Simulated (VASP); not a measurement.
Level of theory: HSE06 screened hybrid, VASP's PBE PAW potentials (set 64) (plane waves; VASP 6.6.1).

VASP ran on this input.

**INCAR**
```
! general
SYSTEM   = Ga35N35
PREC     = Normal
ENCUT    = 400
LREAL    = Auto
LASPH    = .TRUE.
ISYM     = 0
NELECT   = 278.0

! electronic loop
EDIFF    = 1E-5
NELM     = 50
NELMIN   = 4
ALGO     = Normal
LMAXMIX  = 4

! smearing
ISMEAR   = 0
SIGMA    = 0.05

! functional
GGA      = PE
LHFCALC  = .TRUE.
AEXX     = 0.25
HFSCREEN = 0.2
PRECFOCK = Fast

! spin
ISPIN    = 2
MAGMOM   = 70*0.0286
NUPDOWN  = 2

! ions
ISIF     = 0

! output
LWAVE    = .FALSE.
LCHARG   = .FALSE.
LORBIT   = 10
```

File POSCAR:
```
Ga35N35
1.0
  4.8683178927  -8.4321738171   0.0000000000
  4.8683178927   8.4321738171   0.0000000000
  0.0000000000   0.0000000000  10.5562839806
Ga N
35 35
Cartesian
  1.6281434715  -0.9519574540   2.6227018649
  1.5839698622   0.9192162405  10.5211593665
  1.6384438083  -0.9720562798   7.9498393377
  1.3408992223   0.7694801457   5.4148016296
  3.2624351387   1.8656886380   2.1728120018
  3.2419321785   3.7918652025  10.5205071961
  3.2467670983   1.8755005904   7.9478461287
  3.2523451497   4.0777532588   5.4150399599
  4.8854868828   4.6891708560   2.6223135562
  4.8635120850   6.5624195964   0.0134316627
  4.9084602169   4.6908490491   7.9499613188
  4.8675685583   6.5596781229   5.2845775518
  3.2408565923  -3.7425995010   2.6461506673
  3.2474129921  -1.8813716271   0.0034459860
  3.2494453401  -3.7478845818   7.9304303112
  3.2604749500  -1.8641131833   5.3145087560
  4.8682929669  -0.9466082516   2.6360107369
  4.9150189029   0.9113296975  10.4792310068
  4.8800779918  -0.9707464681   7.9129820680
  6.4999379488   1.8804011134   2.6354770143
  6.5003274259   3.7512903706   0.0039510461
  6.5294713286   1.8844130861   7.9126947460
  6.4928535215   3.7339881511   5.3124108803
  4.8508695361  -6.5466467894   2.6301679498
  4.8586488126  -4.6776465441   0.0166162581
  4.8447919383  -6.5359448928   7.9450424325
  4.8571308769  -4.6764082625   5.2997215630
  6.4737942044  -3.7365931236   2.6307702629
  6.5019507227  -1.8710347054   0.0044058984
  6.4619108829  -3.7357588224   7.9452233102
  6.4785038157  -1.8228970550   5.2892706761
  8.1110931173  -0.9346316692   2.6403295766
  8.1178721711   0.9267363449   0.0051064873
  8.1224810982  -0.9403812565   7.9271378147
  8.0642200983   0.9241943523   5.2887035609
  1.6338155842  -0.9403579981   4.6198683758
  1.6041820237   0.9294852960   1.9902197509
  1.6209063684  -0.9442820139   9.9163839658
  1.6259895646   0.9350984330   7.3003769617
  3.2442632085   3.7688843356   1.9909304495
  3.2363073250   1.8799662367   9.9650984010
  3.2501813757   3.7482615480   7.3007070556
  4.8788152075   4.6790538293   4.6192245998
  4.8673957403   6.5603746956   2.0006719604
  4.8752685547   4.6912874926   9.9169536283
  4.8796163457   6.5534179532   7.2630799171
  3.2451398148  -3.7453736348   4.6360005714
  3.2422637212  -1.8729184884   1.9877879441
  3.2471067457  -3.7466491764   9.9107705636
  3.2477181670  -1.8797678707   7.2806669945
  4.8579580222  -1.0793848569   4.5745363746
  4.8992858446   0.9205695091   1.9552771810
  4.8727411017  -0.9624263410   9.9095497262
  4.8797116878   0.9333396839   7.5278623870
  6.6129909631   1.9570680273   4.5743435092
  6.4905291465   3.7521258776   1.9882797972
  6.5171860198   1.8842520543   9.9093147148
  6.4999333940   3.7522234968   7.2794996848
  4.8869110761  -6.5465084680   4.6235466423
  4.8647910544  -4.6811499774   2.0034528720
  4.8608514860  -6.5493326197   9.9145364989
  4.8704546369  -4.6835274179   7.2730235102
  6.4919832357  -3.7678532452   4.6234189492
  6.4977373036  -1.8739306629   1.9892253542
  6.4799638987  -3.7442797398   9.9142058687
  6.5090473354  -1.8843752079   7.2637818720
  8.1230474876  -0.9412946355   4.6318899290
  8.1179441093   0.9330320656   1.9897536360
  8.1194850185  -0.9395919342   9.9070661271
  8.1341902138   0.9290314342   7.2629714914
```

### KPOINTS
```
Automatic mesh
0
Gamma
1 1 1
0 0 0
```

POTCAR, in this order: Ga N (PBE.64 set). Program: vasp_gam. Read from the step before: WAVECAR.

The run wrote:

### OSZICAR
```
       N       E                     dE             d eps       ncg     rms          rms(c)
DAV:   1    -0.512742302253E+03   -0.51274E+03   -0.22375E+01   726   0.124E+01    0.953E+00
DAV:   2    -0.512942337177E+03   -0.20003E+00   -0.90426E-01   837   0.190E+00    0.650E+00
DAV:   3    -0.512898254030E+03    0.44083E-01   -0.11396E-01   813   0.837E-01    0.383E+00
DAV:   4    -0.512878135088E+03    0.20119E-01   -0.29563E-02   813   0.386E-01    0.218E+00
DAV:   5    -0.512870636022E+03    0.74991E-02   -0.70061E-03   822   0.187E-01    0.121E+00
DAV:   6    -0.512868043366E+03    0.25927E-02   -0.17809E-03   840   0.973E-02    0.681E-01
DAV:   7    -0.512867177085E+03    0.86628E-03   -0.73916E-04   822   0.659E-02    0.380E-01
DAV:   8    -0.512866956379E+03    0.22071E-03   -0.45765E-04   867   0.432E-02    0.211E-01
DAV:   9    -0.512866909658E+03    0.46721E-04   -0.20049E-04   867   0.283E-02    0.118E-01
DAV:  10    -0.512866898763E+03    0.10895E-04   -0.96552E-05   813   0.234E-02    0.660E-02
DAV:  11    -0.512866898569E+03    0.19412E-06   -0.37226E-05   705   0.152E-02
   1 F= -.51286690E+03 E0= -.51286690E+03  d E =-.856507E-13  mag=     2.0000
```

**OUTCAR**
```
------------------------ aborting loop because EDIFF is reached ----------------------------------------
  volume of cell :      866.68
      direct lattice vectors                 reciprocal lattice vectors
     4.868317893 -8.432173817  0.000000000     0.102704879 -0.059296690  0.000000000
     4.868317893  8.432173817  0.000000000     0.102704879  0.059296690  0.000000000
     0.000000000  0.000000000 10.556283981     0.000000000  0.000000000  0.094730305
  FREE ENERGIE OF THE ION-ELECTRON SYSTEM (eV)
  ---------------------------------------------------
  free  energy   TOTEN  =      -512.8668985689 eV

  energy  without entropy=     -512.8668985689  energy(sigma->0) =     -512.86689857

  exchange ACFDT corr.  =         0.00000000  see jH, gK, PRB 81, 115126

 total charge

# of ion       s       p       d       tot
------------------------------------------
    1        1.004   1.389   0.385   2.778
    2        1.010   1.398   0.388   2.797
    3        1.010   1.393   0.384   2.787
    4        1.098   1.342   0.347   2.788
    5        1.075   1.351   0.360   2.786
    6        1.010   1.397   0.388   2.796
    7        1.003   1.388   0.384   2.775
    8        1.098   1.342   0.347   2.787
    9        1.004   1.389   0.385   2.779
   10        1.007   1.394   0.385   2.785
   11        1.010   1.392   0.384   2.786
   12        1.014   1.399   0.382   2.795
   13        1.003   1.382   0.380   2.765
   14        1.007   1.394   0.386   2.787
   15        1.008   1.400   0.387   2.796
   16        1.016   1.409   0.390   2.815
   17        1.007   1.402   0.390   2.799
   18        1.006   1.383   0.384   2.773
   19        1.010   1.416   0.393   2.818
   20        1.007   1.403   0.391   2.800
   21        1.007   1.393   0.385   2.786
   22        1.010   1.416   0.393   2.818
   23        1.016   1.410   0.391   2.816
   24        1.003   1.385   0.384   2.772
   25        1.005   1.389   0.383   2.777
   26        1.011   1.394   0.385   2.789
   27        1.001   1.379   0.381   2.761
   28        1.003   1.385   0.384   2.772
   29        1.009   1.397   0.387   2.793
   30        1.011   1.394   0.385   2.790
   31        1.015   1.400   0.384   2.799
   32        1.006   1.391   0.384   2.781
   33        1.009   1.397   0.387   2.792
   34        1.005   1.384   0.380   2.769
   35        1.015   1.401   0.384   2.801
   36        1.232   2.445   0.000   3.677
   37        1.229   2.450   0.000   3.678
   38        1.224   2.462   0.000   3.686
   39        1.229   2.444   0.000   3.673
   40        1.229   2.450   0.000   3.678
   41        1.229   2.438   0.000   3.666
   42        1.229   2.444   0.000   3.674
   43        1.232   2.446   0.000   3.677
   44        1.224   2.457   0.000   3.681
   45        1.224   2.461   0.000   3.685
   46        1.225   2.450   0.000   3.675
   47        1.236   2.424   0.000   3.660
   48        1.225   2.455   0.000   3.680
   49        1.224   2.459   0.000   3.683
   50        1.224   2.463   0.000   3.687
   51        1.255   2.354   0.000   3.609
   52        1.228   2.448   0.000   3.676
   53        1.226   2.455   0.000   3.681
   54        1.262   2.340   0.000   3.602
   55        1.255   2.354   0.000   3.609
   56        1.225   2.455   0.000   3.680
   57        1.226   2.455   0.000   3.681
   58        1.224   2.463   0.000   3.687
   59        1.237   2.431   0.000   3.668
   60        1.224   2.458   0.000   3.682
   61        1.224   2.461   0.000   3.686
   62        1.224   2.459   0.000   3.684
   63        1.237   2.431   0.000   3.668
   64        1.224   2.455   0.000   3.680
   65        1.224   2.462   0.000   3.686
   66        1.224   2.456   0.000   3.681
   67        1.225   2.452   0.000   3.678
   68        1.224   2.455   0.000   3.680
   69        1.224   2.457   0.000   3.681
   70        1.224   2.456   0.000   3.681
--------------------------------------------------
tot         78.562 134.184  13.398 226.144

 magnetization (x)

# of ion       s       p       d       tot
------------------------------------------
    1       -0.000  -0.000   0.000   0.000
    2        0.000   0.001   0.001   0.001
    3        0.000  -0.000   0.000   0.000
    4       -0.001  -0.000  -0.000  -0.001
    5       -0.000  -0.001   0.000  -0.001
    6        0.000   0.001   0.001   0.001
    7       -0.007  -0.011   0.010  -0.008
    8       -0.001  -0.000  -0.000  -0.001
    9       -0.000  -0.000   0.000   0.000
   10        0.000  -0.000  -0.000  -0.000
   11        0.000  -0.000   0.000   0.000
   12       -0.000  -0.000  -0.000  -0.001
   13       -0.001  -0.002   0.000  -0.002
   14       -0.001   0.002   0.001   0.002
   15       -0.000  -0.001  -0.000  -0.001
...
```
(Selected blocks of OUTCAR.)

The cell is charged, with a uniform compensating background. The supercell is sampled at Γ alone, which is coarse: total energies, pressure and levels can be off, energies of defects by several tenths of an eV.

The cell is a supercell with a defect, built from GaN (wurtzite): vac_Ga-vac_N, charge +2. The cell's shape comes from a PBE relaxation.
